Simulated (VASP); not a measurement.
# ZrSb2 (Fm-3m) in VASP: a series of runs

Runs on ZrSb2. Level: r2SCAN. Tasks: single point.

Everything below comes from runs of VASP 6.6.1. Logs are shortened: lines on timing, memory, paths and dates and some standing lists are left out, and cuts for length are marked.

## 1. The cell of the first run

It takes space group Fm-3m (No. 225, cubic). The conventional cell has a = 6.556 Å, b = 6.556 Å, c = 6.556 Å, α = 90.00°, β = 90.00°, γ = 90.00°. Zr (site symmetry m-3m) has 8 Sb at 2.84 Å within 3.7 Å. Within 3.7 Å of Sb (site symmetry -43m) lie 4 Zr at 2.84 Å and 6 Sb at 3.28 Å.

## 2. Single point, r2SCAN

The input, POSCAR:

```
ZrSb2
1.0
    0.0000000000      3.2782230091      3.2782230091
    3.2782230091      0.0000000000      3.2782230091
    3.2782230091      3.2782230091      0.0000000000
Zr Sb
1 2
Direct
    0.0000000000      0.0000000000      0.0000000000
    0.2500000000      0.2500000000      0.2500000000
    0.7500000000      0.7500000000      0.7500000000
```

The input, INCAR.step1:

```
PREC     = Accurate       # precision mode
ENCUT    = 520            # plane-wave cutoff, eV
ISMEAR   = 0              # smearing method
SIGMA    = 0.1            # smearing width, eV
LREAL    = F              # projectors in reciprocal space
LASPH    = T              # aspherical terms in the spheres
NELM     = 60             # most SCF steps
NBANDS   = 18             # bands
GGA      = PE             # functional
ALGO     = Normal         # electronic algorithm
EDIFF    = 1E-4           # SCF threshold, eV
LWAVE    = T              # write WAVECAR
LCHARG   = F              # write CHGCAR
```

The input, INCAR.step2:

```
PREC     = Accurate       # precision mode
ENCUT    = 520            # plane-wave cutoff, eV
EDIFF    = 1E-6           # SCF threshold, eV
ISMEAR   = 0              # smearing method
SIGMA    = 0.1            # smearing width, eV
LREAL    = F              # projectors in reciprocal space
LASPH    = T              # aspherical terms in the spheres
NELM     = 60             # most SCF steps
ALGO     = Normal         # electronic algorithm
ISIF     = 2              # what is computed and relaxed
LWAVE    = F              # write WAVECAR
LCHARG   = F              # write CHGCAR
METAGGA  = R2SCAN         # meta-GGA
LMIXTAU  = T            
NBANDS   = 18             # bands
ISTART   = 1
```

The input, KPOINTS:

```
Automatic mesh
0
Gamma
  6 6 6
```

Potentials or basis: VASP PAW PBE potentials, release 64 (Zr_sv, Sb).

On the command line:

```bash
$ cat potpaw_PBE.64/Zr_sv/POTCAR potpaw_PBE.64/Sb/POTCAR > POTCAR
$ cp INCAR.step1 INCAR
$ mpirun -np 1 vasp_std > vasp.out
$ cp INCAR.step2 INCAR
$ mpirun -np 1 vasp_std > vasp.out
```

OUTCAR:

```text
PREC = Accurate
   ENCUT = 520
   EDIFF = 1E-6
   ISMEAR = 0
   LREAL = F
   LASPH = T
   NELM = 60
   ISIF = 2
   METAGGA = R2SCAN
   ISTART = 1

 ion  position               nearest neighbor table
   1  0.000  0.000  0.000-   3 2.84   3 2.84   3 2.84   2 2.84   3 2.84   2 2.84   2 2.84   2 2.84

   2  0.250  0.250  0.250-   1 2.84   1 2.84   1 2.84   1 2.84   3 3.28   3 3.28   3 3.28   3 3.28
                             3 3.28   3 3.28
   3  0.750  0.750  0.750-   1 2.84   1 2.84   1 2.84   1 2.84   2 3.28   2 3.28   2 3.28   2 3.28
                             2 3.28   2 3.28

  LATTYP: Found a face centered cubic cell.
 ALAT       =     6.5564460182

  Lattice vectors:

 A1 = (   0.0000000000,   3.2782230091,   3.2782230091)
 A2 = (   3.2782230091,   0.0000000000,   3.2782230091)
 A3 = (   3.2782230091,   3.2782230091,   0.0000000000)

Analysis of symmetry for initial positions (statically):
=====================================================================
 Subroutine PRICEL returns:
 Original cell was already a primitive cell.

 Routine SETGRP: Setting up the symmetry group for a
 face centered cubic supercell.

 Subroutine GETGRP returns: Found 48 space group operations
 (whereof 48 operations were pure point group operations)
 out of a pool of 48 trial point group operations.

The static configuration has the point symmetry O_h .

Analysis of symmetry for dynamics (positions and initial velocities):
=====================================================================
 Subroutine PRICEL returns:
 Original cell was already a primitive cell.

 Routine SETGRP: Setting up the symmetry group for a
 face centered cubic supercell.

 Subroutine GETGRP returns: Found 48 space group operations
 (whereof 48 operations were pure point group operations)
 out of a pool of 48 trial point group operations.

The dynamic configuration has the point symmetry O_h .

 Subroutine INISYM returns: Found 48 space group operations
 (whereof 48 operations are pure point group operations),
 and found     1 'primitive' translations

----------------------------------------------------------------------------------------

                                     Primitive cell

  volume of cell :      70.4605

  direct lattice vectors                    reciprocal lattice vectors
     0.000000000  3.278223009  3.278223009    -0.152521655  0.152521655  0.152521655
     3.278223009  0.000000000  3.278223009     0.152521655 -0.152521655  0.152521655
     3.278223009  3.278223009  0.000000000     0.152521655  0.152521655 -0.152521655

  length of vectors
     4.636107440  4.636107440  4.636107440     0.264175256  0.264175256  0.264175256

  position of ions in fractional coordinates (direct lattice)
     0.000000000  0.000000000  0.000000000
     0.250000000  0.250000000  0.250000000
     0.750000000  0.750000000  0.750000000

  ion indices of the primitive-cell ions
   primitive index   ion index
                 1           1
                 2           2
                 3           3

----------------------------------------------------------------------------------------

 KPOINTS: Automatic mesh

Automatic generation of k-mesh.
 Grid dimensions read from file:
 generate k-points for:    6    6    6

 Generating k-lattice:

  Cartesian coordinates                     Fractional coordinates (reciprocal lattice)
    -0.025420276  0.025420276  0.025420276     0.166666667  0.000000000  0.000000000
     0.025420276 -0.025420276  0.025420276     0.000000000  0.166666667  0.000000000
     0.025420276  0.025420276 -0.025420276     0.000000000  0.000000000  0.166666667

  Length of vectors
     0.044029209  0.044029209  0.044029209

  Shift w.r.t. Gamma in fractional coordinates (k-lattice)
     0.000000000  0.000000000  0.000000000

 Subroutine IBZKPT returns following result:
 ===========================================

 Found     16 irreducible k-points:

 Following reciprocal coordinates:
            Coordinates               Weight
  0.000000  0.000000  0.000000      1.000000
  0.166667  0.000000  0.000000      8.000000
  0.333333  0.000000  0.000000      8.000000
  0.500000  0.000000  0.000000      4.000000
  0.166667  0.166667  0.000000      6.000000
  0.333333  0.166667  0.000000     24.000000
[... 8 lines left out ...]
 -0.333333  0.333333  0.166667     24.000000
 -0.333333  0.500000  0.166667     12.000000
   k-points           NKPTS =     16   k-points in BZ     NKDIM =     16   number of bands    NBANDS=     18
   number of dos      NEDOS =    301   number of ions     NIONS =      3
   total plane-waves  NPLWV =  46656
   dimension x,y,z NGX =    36 NGY =   36 NGZ =   36
   dimension x,y,z NGXF=    72 NGYF=   72 NGZF=   72
   ions per type =               1   2
   NGX,Y,Z   is equivalent  to a cutoff of  12.91, 12.91, 12.91 a.u.
   NGXF,Y,Z  is equivalent  to a cutoff of  25.82, 25.82, 25.82 a.u.
 SYSTEM =  unknown system
   PREC   = accura    normal or accurate (medium, high low for compatibility)
   ISTART =      1    job   : 0-new  1-cont  2-samecut
   ICHARG =      0    charge: 1-file 2-atom 10-const
   ISPIN  =      1    spin polarized calculation?
   LNONCOLLINEAR =      F non collinear calculations
   LSORBIT =      F    spin-orbit coupling
   LASPH  =      T    aspherical Exc in radial PAW
   ENCUT  =  520.0 eV  38.22 Ry    6.18 a.u.   8.62  8.62  8.62*2*pi/ulx,y,z
   NELM   =     60;   NELMIN=  2; NELMDL=  0     # of ELM steps
   EDIFF  = 0.1E-05   stopping-criterion for ELM
   LREAL  =      F    real-space projection
   EDIFFG = 0.1E-04   stopping-criterion for IOM
   NSW    =      0    number of steps for IOM
   IBRION =     -1    ionic relax: 0-MD 1-quasi-New 2-CG
   NFREE  =      0    steps in history (QN), initial steepest desc. (CG)
   ISIF   =      2    stress and relaxation
   ISYM   =      2    0-nonsym 1-usesym 2-fastsym
   POTIM  = 0.5000    time-step for ionic-motion
   TEBEG  =    0.0;   TEEND  =   0.0 temperature during run
   PSTRESS=    0.0 pullay stress
   NELECT =      22.0000    total number of electrons
   NUPDOWN=      -1.0000    fix difference up-down
   EMIN   =  10.00;   EMAX   =-10.00  energy-range for DOS
   EFERMI =   0.00;   METHOD = LEGACY
   ISMEAR =     0;   SIGMA  =   0.10  broadening in eV -4-tet -1-fermi 0-gaus
   EFERMI_NEDOS =   21; number of points for ismear=-14 and -15
   IALGO  =     38    algorithm
   IMIX   =      4    mixing-type and parameters
     AMIX     =   0.40;   BMIX     =  1.00
     AMIX_MAG =   1.60;   BMIX_MAG =  1.00
  volume/ion in A,a.u.               =      23.49       158.50
  Fermi-wavevector in a.u.,A,eV,Ry     =   1.110624  2.098776 16.782605  1.233487
  Thomas-Fermi vector in A             =   2.247178
   LORBIT       =      0    0 simple, 1 ext, 2 COOP (PROOUT), +10 PAW based schemes
   METAGGA = R2SCAN    functional components
   LHFCALC =     F    Hartree Fock is set to
   AEXX    =    0.0000 exact exchange contribution
   IVDW    =     0    specifies the selected vdW correction
   LEPSILON=     F    determine dielectric tensor
   LRPA    =     F    only Hartree local field effects (RPA)
 non-spin polarized calculation
 Gauss-broadening in eV      SIGMA  =   0.10
  energy-cutoff  :      520.00
  volume of cell :       70.46
 maximum number of plane-waves:      1917
 NGX is ok and might be reduce to    36
   NGX = 17   NGY = 17   NGZ = 17

 number of electron      22.0000000 magnetization

 Free energy of the ion-electron system (eV)
  ---------------------------------------------------
  ext. energy  EPLUGINS =         0.00000000
  ---------------------------------------------------
  free energy    TOTEN  =       -73.84887612 eV

  energy without entropy =      -73.83156177  energy(sigma->0) =      -73.84021895

 E-fermi :   9.7277     XC(G=0): -11.2762

 val. band max:        9.6965632394   @ k =   0.5000   0.3333   0.1667
 cond. band min:       9.7886111320   @ k =   0.3333   0.3333   0.0000
 fundamental gap:      0.0920478926
 Fermi energy:         9.7276994196

 k-point     1 :       0.0000    0.0000    0.0000
  band No.  band energies     occupation
      1     -40.8570      2.00000
      2     -18.3449      2.00000
      3     -18.3449      2.00000
      4     -18.3449      2.00000
      5      -3.2429      2.00000
      6       3.4050      2.00000
[... 10 lines left out ...]
     17      14.1468      0.00000
     18      15.8033      0.00000

 k-point     2 :       0.1667    0.0000    0.0000
  band No.  band energies     occupation
      1     -40.8563      2.00000
      2     -18.3622      2.00000
      3     -18.3474      2.00000
      4     -18.3474      2.00000
      5      -2.9243      2.00000
      6       2.0920      2.00000
[... 10 lines left out ...]
     17      14.0411      0.00000
     18      16.3355      0.00000

 k-point     3 :       0.3333    0.0000    0.0000
  band No.  band energies     occupation
      1     -40.8548      2.00000
      2     -18.3965      2.00000
      3     -18.3525      2.00000
      4     -18.3525      2.00000
      5      -2.0659      2.00000
      6       0.5912      2.00000
[... 10 lines left out ...]
     17      15.1489      0.00000
     18      17.3020      0.00000

 k-point     4 :       0.5000    0.0000    0.0000
  band No.  band energies     occupation
      1     -40.8541      2.00000
      2     -18.4135      2.00000
      3     -18.3550      2.00000
      4     -18.3550      2.00000
      5      -1.1750      2.00000
      6      -0.4323      2.00000
[... 10 lines left out ...]
     17      15.6993      0.00000
     18      16.7176      0.00000

 k-point     5 :       0.1667    0.1667    0.0000
  band No.  band energies     occupation
      1     -40.8560      2.00000
      2     -18.3629      2.00000
      3     -18.3508      2.00000
      4     -18.3508      2.00000
      5      -2.8161      2.00000
      6       1.9538      2.00000
[... 10 lines left out ...]
     17      13.6822      0.00000
     18      15.7972      0.00000

 k-point     6 :       0.3333    0.1667    0.0000
  band No.  band energies     occupation
      1     -40.8548      2.00000
      2     -18.3879      2.00000
      3     -18.3573      2.00000
      4     -18.3563      2.00000
      5      -2.1324      2.00000
      6       0.9132      2.00000
[... 139 lines left out ...]
 k-point    13 :       0.5000    0.5000    0.0000
  band No.  band energies     occupation
      1     -40.8531      2.00000
      2     -18.4156      2.00000
      3     -18.3686      2.00000
      4     -18.3686      2.00000
      5      -0.7137      2.00000
      6       0.3383      2.00000
[... 10 lines left out ...]
     17      16.1339      0.00000
     18      16.1339      0.00000

 k-point    14 :       0.5000    0.3333    0.1667
  band No.  band energies     occupation
      1     -40.8538      2.00000
      2     -18.3978      2.00000
      3     -18.3729      2.00000
      4     -18.3602      2.00000
      5      -1.3678      2.00000
      6       0.3136      2.00000
[... 10 lines left out ...]
     17      15.5023      0.00000
     18      15.9656      0.00000

 k-point    15 :      -0.3333    0.3333    0.1667
  band No.  band energies     occupation
      1     -40.8533      2.00000
      2     -18.3991      2.00000
      3     -18.3829      2.00000
      4     -18.3636      2.00000
      5      -0.5574      2.00000
      6      -0.3255      2.00000
[... 10 lines left out ...]
     17      15.9381      0.00000
     18      16.2374      0.00000

 k-point    16 :      -0.3333    0.5000    0.1667
  band No.  band energies     occupation
      1     -40.8531      2.00000
      2     -18.4039      2.00000
      3     -18.3804      2.00000
      4     -18.3687      2.00000
      5      -0.5167      2.00000
      6      -0.0106      2.00000
[... 10 lines left out ...]
     17      15.5409      0.00000
     18      17.1127      0.00000

------------------------ aborting loop because EDIFF is reached ----------------------------------------

  FORCE on cell =-STRESS in cart. coord.  units (eV):
  Direction    XX          YY          ZZ          XY          YZ          ZX
  --------------------------------------------------------------------------------------
  -------------------------------------------------------------------------------------
  Total        9.3920482      9.3920482      9.3920482      0.0000000     -0.0000000      0.0000000
  in kB      213.5627072    213.5627072    213.5627072      0.0000000     -0.0000000      0.0000000
  external PRESSURE =     213.5627072 kB  Pullay stress =       0.0000000 kB

 VOLUME and BASIS-vectors are now :
 -----------------------------------------------------------------------------
  energy-cutoff  :      520.00
  volume of cell :       70.46
      direct lattice vectors                 reciprocal lattice vectors
     0.000000000  3.278223009  3.278223009    -0.152521655  0.152521655  0.152521655
     3.278223009  0.000000000  3.278223009     0.152521655 -0.152521655  0.152521655
     3.278223009  3.278223009  0.000000000     0.152521655  0.152521655 -0.152521655

 POSITION                                       TOTAL-FORCE (eV/Angst)
 -----------------------------------------------------------------------------------
      0.00000      0.00000      0.00000        -0.000000     -0.000000     -0.000000
      1.63911      1.63911      1.63911        -0.000000     -0.000000     -0.000000
      4.91733      4.91733      4.91733         0.000000      0.000000      0.000000
 -----------------------------------------------------------------------------------
    total drift:                               -0.000000      0.000000      0.000000

  FREE ENERGIE OF THE ION-ELECTRON SYSTEM (eV)
  ---------------------------------------------------
  free  energy   TOTEN  =       -73.8488761227 eV

  energy  without entropy=      -73.8315617709  energy(sigma->0) =      -73.84021895
```

Wall time 79 s (1 thread of Intel Xeon 8481C, shared host); peak memory 0.22 GiB.

Results:

- Free energy: -73.8489 eV
- Pressure: 21.4 GPa
- Band gap on the k mesh: zero (bands 11 and 12 overlap by 1.53 eV)

Caveat: the cell stands under pressure; the PAW data sets were made with another functional, which shifts forces and pressure a little; spin-orbit coupling is left out, which moves the levels of the heavy elements.

[end of part 1 of 2]

The gap in the log of VASP goes by the Fermi energy; the results here count the filled bands.